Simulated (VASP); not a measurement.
A cell of InN (zinc blende) near equilibrium:

```xyz
2
Lattice="0.0000 2.4946 2.4946 2.4946 0.0000 2.4946 2.4946 2.4946 0.0000" Properties=species:S:1:pos:R:3 pbc="T T T"
In     0.0000     0.0000     0.0000
N      1.2473     1.2473     1.2473
```

All values below come from PBEsol GGA, VASP's PBE PAW potentials (set 64) (plane waves; VASP 6.6.1).

```
run               ΔE (meV/atom)    σxx    σyy    σzz  largest shear component, with its sign (GPa)  largest force (eV/Å)
----------------  -------------  -----  -----  -----  --------------------------------------------  --------------------
as it is                    0.0  -0.06  -0.06  -0.06                                          0.00                 0.000
after one change           91.2   3.57   3.57  -0.27                                         -9.56                 1.778
```
Stress is in GPa, positive when the cell is compressed.

Question: Name the change that produced these shifts.
A) atom 1 (In) moved by 0.025 Å along z
B) atom 1 (In) moved by -0.200 Å along z
C) isotropic strain of +2.0 %
D) atom 2 (N) moved by -0.100 Å along z

Answer: B, atom 1 (In) moved by -0.200 Å along z

The compound is InN in the zinc blende structure, a metastable form; wurtzite is the usual one.
